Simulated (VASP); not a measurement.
Consider the following.

```
CELL_PARAMETERS angstrom
      1.42489    -2.46797     0.00000
      1.42489     2.46797     0.00000
      0.00000     0.00000     4.54445
ATOMIC_POSITIONS crystal
  Ti 0.33333 0.66667 0.25000
  Ti 0.66667 0.33333 0.75000
```

Level of theory: LDA (Ceperley-Alder, Perdew-Zunger), VASP's LDA PAW potentials (set 64) (plane waves; VASP 6.6.1). Settings: 480 eV cut-off, 18×18×10 Γ-centred mesh, first-order Methfessel-Paxton smearing of 0.10 eV, potentials Ti_sv.

Each row applies one change to this cell, which was relaxed at other settings and keeps the small stress of the first row; at a fixed cut-off the stress holds a Pulay part, so it need not integrate to ΔE exactly. Stress is in GPa, positive when the cell is compressed.

```
change                      ΔE (meV/atom)    σxx    σyy    σzz  largest shear component, with its sign (GPa)  largest force (eV/Å)
--------------------------  -------------  -----  -----  -----  --------------------------------------------  --------------------
none                                  0.0   0.89   0.89   0.19                                          0.00                 0.000
isotropic strain of +0.5 %            0.1  -0.98  -0.98  -1.72                                          0.00                 0.000
isotropic strain of -0.5 %            2.8   2.86   2.86   2.20                                          0.00                 0.000
isotropic strain of +1.0 %            3.0  -2.75  -2.75  -3.53                                          0.00                 0.000
isotropic strain of -1.0 %            8.6   4.95   4.95   4.32                                          0.00                 0.000
isotropic strain of +1.5 %            8.5  -4.41  -4.41  -5.24                                          0.00                 0.000
isotropic strain of -1.5 %            [?]    [?]    [?]    [?]                                           [?]                   [?]
isotropic strain of +2.0 %           16.7  -5.97  -5.97  -6.86                                          0.00                 0.000
isotropic strain of -2.0 %            [?]    [?]    [?]    [?]                                           [?]                   [?]
isotropic strain of +2.5 %           27.3  -7.42  -7.42  -8.37                                          0.00                 0.000
isotropic strain of -2.5 %           44.9  11.89  11.89  11.46                                          0.00                 0.000
isotropic strain of +3.0 %           40.4  -8.80  -8.80  -9.80                                          0.00                 0.000
isotropic strain of -3.0 %           63.8  14.45  14.45  14.13                                          0.00                 0.000
```

Fill in the missing entries.

- isotropic strain of -1.5 %, ΔE (meV/atom): 17.5
- isotropic strain of -1.5 %, σxx: 7.15
- isotropic strain of -1.5 %, σyy: 7.15
- isotropic strain of -1.5 %, σzz: 6.57
- isotropic strain of -1.5 %, largest shear component, with its sign (GPa): 0.00
- isotropic strain of -1.5 %, largest force (eV/Å): 0.000
- isotropic strain of -2.0 %, ΔE (meV/atom): 29.5
- isotropic strain of -2.0 %, σxx: 9.46
- isotropic strain of -2.0 %, σyy: 9.46
- isotropic strain of -2.0 %, σzz: 8.94
- isotropic strain of -2.0 %, largest shear component, with its sign (GPa): 0.00
- isotropic strain of -2.0 %, largest force (eV/Å): 0.000

Failed runs are left out, and for metals the shear rows, which the mesh's noise covers.

The compound is Ti in the hcp structure.
